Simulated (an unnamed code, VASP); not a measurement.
# Cross-check of GaC between VASP and the unnamed code, part 2 of 2

One calculation is typed for both programs; each brings its own data sets. How far apart do they land? The cell is generated by rule, not measured, and may not be a known phase. The cell is taken from a series of runs on this material, whose earlier steps may have relaxed, scaled, displaced or heated it; both programs get it as it stands.

VASP 6.6.1 and the unnamed code.

So far: The structure; VASP: zone-centre phonons, PBEsol.

The structure was built from a prototype and need not be the compound's stable phase.

## Step 3: unnamed code: zone-centre phonons, PBEsol

Level of this step: the unnamed code beside VASP: Kohn-Sham DFT, plane waves, PBEsol (unnamed code).

The unnamed code runs on its default PAW (the set named soft_2) files.

The same cell, functional, mesh and smearing now go to the unnamed code, which takes its cutoff from its data sets.

input.yaml

```yaml
crystal:
  lattice:
    - [2.7440355424, 0.0, 0.0]
    - [0.0, 2.7440355424, 0.0]
    - [0.0, 0.0, 2.7440355424]
  atoms:
    - { symbol: Ga, position: [0.0, 0.0, 0.0] }
    - { symbol: C, position: [0.5, 0.5, 0.5] }
kpoints:
  mp_grid: { grid: [16, 16, 16] }
hamiltonian:
  xc: pbesol
scf:
  occupations: { method: methfessel_paxton, width: 0.15 }
output:
  eigenvalues: true
phonons:
  method: dfpt
  qmesh: [4, 4, 4]
  temperatures: { t_max: 1000, t_step: 50 }
  qpath:
    path:
      - [[0.0, 0.0, 0.0], [0.0, 0.5, 0.0], [0.5, 0.5, 0.0], [0.0, 0.0, 0.0], [0.5, 0.5, 0.5], [0.0, 0.5, 0.0]]
      - [[0.5, 0.5, 0.5], [0.5, 0.5, 0.0]]
    npoints: 10
```

The run is started by

```console
$ dft run input.yaml --threads 4 --pin off --max-ram 8192MiB --backend cpu --events-out ev --progress --plain --runs-dir out
```

Numbers of over 12 decimals in the logs are rounded to 6 here.

What it wrote:

```text
Engine: dft, aarch64-unknown-linux-gnu
Pseudopotentials: kind: paw
Pseudopotential: Ga, paw, valence charge 13, recommended cutoff 420 eV (normal), Ga.paw
Pseudopotential: C, paw, valence charge 4, recommended cutoff 420 eV (normal), C.paw
Functional definition: PBEsol
  exchange = pbesol_x
  correlation = pbesol_c
Crystal: 2 atoms, lattice volume = 20.662 Å³
Basis set: ecut = 420 eV, 437 PW (Γ), exchange–correlation on 40×40×40 points (8 copies of the dense FFT grid, shifted against one another)
Bands: 13, of which v1, the nominal top of the filled ones, is band 9 counted from 1 (8 counted from 0)
Symmetry: 48 space group operations
k-points: 165 of 4096
Non-local potential: Ga, projectors of the file, l = 0: 2, l = 1: 2, l = 2: 3, l = 3: 1
Non-local potential: C, projectors of the file, l = 0: 2, l = 1: 2, l = 2: 1
PAW form: soft (Blöchl's): semilocal exchange-correlation on the pseudo side does not see the compensation charge
PAW frozen core: Ga, regenerated for the run's functional, and the local potential with it (the file was generated under x = pbe(κ = 0.804, μ = 0.219515), c = pbe(β = 0.066725))
PAW frozen core: C, regenerated for the run's functional, and the local potential with it (the file was generated under x = pbe(κ = 0.804, μ = 0.219515), c = pbe(β = 0.066725))
PAW one-centre angular grid: Ga, 590 points (default); XC on 64 Gauss nodes
PAW one-centre angular grid: C, 110 points (default); XC on 64 Gauss nodes
Initial density: superposition of atomic densities (neutral atoms: chi_scale 0, normalization atom), corrected by the library's trained network
Initial wavefunctions: pseudopotential atomic-orbital guess
Functional: x = pbesol(κ = 0.804, μ = 0.123457), c = pbesol(β = 0.046)
SCF iter   1: F=—  HF=-3986.142905 eV  |F-HF|=—  |Δ(HF+E_count)|=         —  Δρ=1.70e-2  dr2=6.92e-2  ethr=1.77e-3  ⟨swp⟩=4.6  Hψ=10683  notcnv=0
preconditioner: auto → none  [metal: Δε(μ)=0.020 eV  Ē_g=17.965 eV  σ=0.150 eV  W_gap=0.11  n_scr=6 (ndim 8)  ℏωp=33.7 eV  f_vac=0.000  D(μ)=0.97/eV (n_scr^D=6)  sad-step TF]
SCF iter   2: F=—  HF=-3986.133936 eV  |F-HF|=—  |Δ(HF+E_count)|=   8.97e-3  S|Δr|=    0.00e0  Δρ=1.20e-2  dr2=3.67e-2  ethr=4.07e-4  ⟨swp⟩=1.0  Hψ=3468  notcnv=0
SCF iter   3: F=—  HF=-3986.124294 eV  |F-HF|=—  |Δ(HF+E_count)|=   9.64e-3  S|Δr|=    0.00e0  Δρ=2.46e-3  dr2=7.29e-4  ethr=2.16e-4  ⟨swp⟩=1.9  Hψ=2387  notcnv=0
SCF iter   4: F=—  HF=-3986.123845 eV  |F-HF|=—  |Δ(HF+E_count)|=   4.49e-4  S|Δr|=    0.00e0  Δρ=6.09e-4  dr2=2.76e-5  ethr=4.29e-6  ⟨swp⟩=2.1  Hψ=3591  notcnv=0
SCF iter   5: F=—  HF=-3986.123851 eV  |F-HF|=—  |Δ(HF+E_count)|=   6.20e-6  S|Δr|=    0.00e0  Δρ=1.01e-4  dr2=5.60e-7  ethr=1.63e-7  ⟨swp⟩=2.0  Hψ=3386  notcnv=0
SCF iter   6: F=—  HF=-3986.123854 eV  |F-HF|=—  |Δ(HF+E_count)|=   2.67e-6  S|Δr|=    0.00e0  Δρ=1.03e-5  dr2=6.92e-9  ethr=3.29e-9  ⟨swp⟩=2.5  Hψ=3587  notcnv=0
SCF iter   7: F=—  HF=-3986.123854 eV  |F-HF|=—  |Δ(HF+E_count)|=   8.94e-9  S|Δr|=    0.00e0  Δρ=5.23e-7  dr2=2.59e-11  ethr=4.07e-11  ⟨swp⟩=2.4  Hψ=3537  notcnv=0
SCF iter   8: F=-3986.123854 eV  HF=-3986.123854 eV  |F-HF|=0.00e0  |Δ(HF+E_count)|=  3.73e-11  S|Δr|=    0.00e0  Δρ=1.61e-8  dr2=1.84e-14  ethr=1.00e-12  ⟨swp⟩=5.3  Hψ=8035  notcnv=0
SCF 1 converged in 8 iterations: F = -3986.123854 eV  dr2 = 1.84e-14
  greatest PAW one-centre occupation: 0.995 electrons in one spin orbital (limit 2), on the Ga atom at site 0 (counted from 0), in its partial waves of l = 2
phonons: the bands overlap, so this run is a metal and interpolates without the dipole-dipole term. If the crystal is really an insulator or semiconductor, its LO-TO splitting is missing
NSCF: frozen V_eff on 165 k-points
NSCF: frozen V_eff on 405 k-points
DFPT response loops at q = (0, 0, 0) (fractional): preconditioner auto → Kerker (q_TF=auto, 2.641 Å⁻¹) (partly filled bands, converged f_vac=0.000); β = 1.00, the filter's whole step (`scf.mixing.beta` (0.50) is not read by the response loops under this deck's `scf.mixing.preconditioner`; to damp them name `kerker` or `kerker_dos`, under which they read `scf.mixing.beta`, and type it under 1.00, their step now; both keys bind the ground state too); Broyden in place of MSR1
NSCF: frozen V_eff on 2592 k-points
DFPT response loops at q = (0, 0, 0.25) (fractional): mixed as the last ones told, above
NSCF: frozen V_eff on 1458 k-points
DFPT response loops at q = (0, 0, -0.5) (fractional): mixed as the last ones told, above
NSCF: frozen V_eff on 4608 k-points
DFPT response loops at q = (0, 0.25, 0.25) (fractional): mixed as the last ones told, above
NSCF: frozen V_eff on 2592 k-points
DFPT response loops at q = (0, 0.25, -0.5) (fractional): mixed as the last ones told, above
NSCF: frozen V_eff on 1458 k-points
DFPT response loops at q = (0, -0.5, -0.5) (fractional): mixed as the last ones told, above
NSCF: frozen V_eff on 4352 k-points
DFPT response loops at q = (0.25, 0.25, 0.25) (fractional): mixed as the last ones told, above
NSCF: frozen V_eff on 4608 k-points
DFPT response loops at q = (0.25, 0.25, -0.5) (fractional): mixed as the last ones told, above
NSCF: frozen V_eff on 2592 k-points
DFPT response loops at q = (0.25, -0.5, -0.5) (fractional): mixed as the last ones told, above
NSCF: frozen V_eff on 810 k-points
DFPT response loops at q = (-0.5, -0.5, -0.5) (fractional): mixed as the last ones told, above
SCF converged after 8 iterations
Stability not checked: this state was not tested for a lower state beside it, because cold or Methfessel-Paxton smearing, or corrected tetrahedra, fill the levels in a way that the test cannot read (fill_not_monotonic; see scf.lower_state_search)
Free energy (F): -3986.123854 eV
Harris-Foulkes:  -3986.123854 eV  (|F-HF|=0.00e0)
Internal energy: -3986.123988 eV  (E = F + TS)
E sigma→0 (E₀):  -3986.123888 eV
Entropy (-TS):   0.000134 eV (0.067 meV/atom)
Fermi energy:    12.980248 eV
--- Per-component energies (eV) ---
  E_band       = 27.798809
  E_kinetic    = 198.683493
  E_local      = -1678.808275  (includes V_loc(G=0)·N_el)
  E_nonlocal   = 456.187209
  E_hartree    = 794.162111
  E_xc         = -115.493813
  E_vxc        = -116.544032  (∫ρ·V_xc dr)
  E_paw        = -2045.672638  (= ΣΔE_a)
  E_vpaw       = -420.043736  (= ΣTr[D̂ρ^β])
  E_aug_tail   = -0.000067  (compensation charges beyond the density's cutoff)
  E_ewald      = -1596.066086
  E_core_change = 0.884078  (= ΣΔE_core)
  E_smearing   = 0.000134  (= −TS)
  E_closure    = -0.000000  (closes the sum)
  Σ components = -3986.123854   (vs F -3986.123854, Δ=0.00e0)
--- Band table (eV; the first three rows and the last of 165) ---
  k-point 0: bands = [... 5 lower, -1.8829, 12.5977, 12.5977, 12.5977, 14.6023, 21.7930, 21.7930, 27.3557]
  k-point 1: bands = [... 5 lower, -1.8822, 11.9271, 12.6564, 12.6564, 15.0097, 21.8585, 22.0159, 27.2000]
  k-point 2: bands = [... 5 lower, -1.8805, 10.6137, 12.8269, 12.8269, 15.6231, 22.0549, 22.4558, 26.7410]
  k-point 164: bands = [... 5 lower, 5.8414, 10.5124, 10.5124, 10.5124, 13.7195, 13.7195, 13.7195, 15.4604]
--- Phonons (Γ-DFPT): 2 representative perturbations + reference (Σ response iterations 7) ---
  ASR residual: 9.523e-6 → 0.000e0 eV/Å²; symmetrization residual: 3.069e-6 eV/Å²
  ASR residual per site (eV/Å²): 1.72e-7 9.52e-6
  Γ frequencies (cm⁻¹): -104.08 -104.08 -104.08 0.00 0.00 0.00
--- Phonons (arbitrary-q DFPT): 10 irreducible q on the 4×4×4 mesh ---
  q = [0.0000, 0.0000, 0.0000] (star 1, of the zone-centre solve; hermiticity 1.50e-5, symmetrization 3.51e-12): -104.08 -104.08 -104.08 -0.00 -0.00 0.00
  q = [0.0000, 0.0000, 0.2500] (star 6, 4 solved perturbations in 4032 linear systems a pass and spin channel, the states on 1296 of 4096 k-point pairs; hermiticity 2.23e-7, symmetrization 6.27e-14): -177.76 -177.76 -140.80 -40.95 -40.95 148.79
  q = [0.0000, 0.0000, -0.5000] (star 3, 4 solved perturbations in 2268 linear systems a pass and spin channel, the states on 729 of 4096 k-point pairs; hermiticity 6.94e-10, symmetrization 3.35e-10): -329.35 -329.35 -63.58 -63.58 191.10 275.91
  q = [0.0000, 0.2500, 0.2500] (star 12, 4 solved perturbations in 7056 linear systems a pass and spin channel, the states on 2304 of 4096 k-point pairs; hermiticity 3.92e-7, symmetrization 4.22e-13): -349.61 -269.05 -173.59 -72.40 131.75 143.93
  q = [0.0000, 0.2500, -0.5000] (star 12, 6 solved perturbations on 1296 of 4096 k-point pairs; hermiticity 2.14e-7, symmetrization 3.70e-10): -431.87 -311.79 -94.34 123.78 205.23 268.31
  q = [0.0000, -0.5000, -0.5000] (star 3, 4 solved perturbations in 2268 linear systems a pass and spin channel, the states on 729 of 4096 k-point pairs; hermiticity 1.11e-8, symmetrization 4.05e-13): -457.35 -110.96 184.08 184.08 234.78 234.78
  q = [0.2500, 0.2500, 0.2500] (star 8, 2 solved perturbations on 2176 of 4096 k-point pairs; hermiticity 1.37e-7, symmetrization 1.56e-12): -348.84 -212.90 -212.90 125.10 125.10 131.19
  q = [0.2500, 0.2500, -0.5000] (star 12, 4 solved perturbations in 7056 linear systems a pass and spin channel, the states on 2304 of 4096 k-point pairs; hermiticity 1.85e-7, symmetrization 1.31e-9): -382.23 -348.78 110.44 117.16 196.80 227.87
  q = [0.2500, -0.5000, -0.5000] (star 6, 4 solved perturbations in 4032 linear systems a pass and spin channel, the states on 1296 of 4096 k-point pairs; hermiticity 5.60e-8, symmetrization 1.99e-10): -580.03 100.33 174.61 174.61 184.89 184.89
  q = [-0.5000, -0.5000, -0.5000] (star 1, 2 solved perturbations on 405 of 4096 k-point pairs; hermiticity 1.47e-11, symmetrization 6.27e-12): -255.49 -255.49 -255.49 186.32 186.32 186.32
  sum rule: each row above includes the acoustic sum rule's correction from the zone centre's row sums; it moved no ω² by more than (0.46 cm⁻¹)²
  mesh force constants: q→R imaginary residual 7.75e-19; ASR residual 9.523e-6 → 0.000e0 eV/Å²; symmetrization residual 3.553e-15 eV/Å²
  interpolated dispersion: 62 rows × 6 modes
  density of states and harmonic sums: on the 24×24×24 q-mesh, interpolated from the force constants of a 4×4×4 supercell (no non-analytic term)
  largest difference from the sums on the solved wave vectors: F 6.42e-2 eV, S 7.35e-5 and C_V 2.38e-5 eV/K
  zero-point energy: 0.028407 eV/cell   skipped modes (ω ≤ 0): 1356, of them read as no rigid motion or as one in doubt: 1353 (2.937e0 modes/cell left out, lowest -584.56 cm⁻¹)   left out of the sums: 4.89e-1 of the cell's modes: C_V's classical limit lies that fraction below 3 k_B per atom; for a crystal, a wire or a layer, F and S can be off by more, and a phonons.interpolated_qmesh denser along its periods is the remedy for the sampling
```

Run time: 3 min. Hardware: 4 threads of Arm Neoverse V2, shared host; peak memory 1.8 GiB.

In the SCF lines HF is the Harris–Foulkes energy and dr2 the Hartree energy of the density residual, in eV; the loop may stop once dr2 is under the threshold and the program's other checks hold. Hψ counts applications of the Hamiltonian.

## Step 4: Side by side

Known differences besides the potentials themselves: VASP's run holds the zone centre alone; the cutoff is 420 eV in the unnamed code and 600 eV in VASP; the unnamed code makes its cores anew for this functional, VASP keeps those of its PBE data sets. Total energies have different zeros and are not compared.

Compared:

```tsv
quantity	unnamed code	VASP	difference
optical mode 1 to 3 (imaginary, printed as negative) (cm⁻¹)	-104.1	-102.3	-1.8
```

Modes are paired by rising frequency, not by their patterns, so a pair may set unlike modes beside each other; they are those without the splitting of longitudinal modes.

## Step 5: Results

| Property | Result |
| --- | --- |
| r.m.s. difference of the optical zone-centre modes, each program's sorted by frequency (zone-centre phonons, PBEsol) | 1.8 cm⁻¹ |

In words: The r.m.s. difference of the optical zone-centre modes, each program's sorted by frequency is 1.8 cm⁻¹ (zone-centre phonons, PBEsol). How closely two codes agree says nothing of how well the functional describes the real material.

[Lines on the potential files, build, host, timing and source positions are cut from VASP's logs without a mark.]

[Logs are printed without paths, hosts, clocks, repeated set-up lines and the standing remarks that a program may print on its own settings, such as how far it seeks lower states.]

[Hosts, paths, dates, database ids (printed as entryN), source tags and the programs' standing remarks are cut or masked in the printed files.]

[VASP runs that did not converge can be left out without a line of their own.]
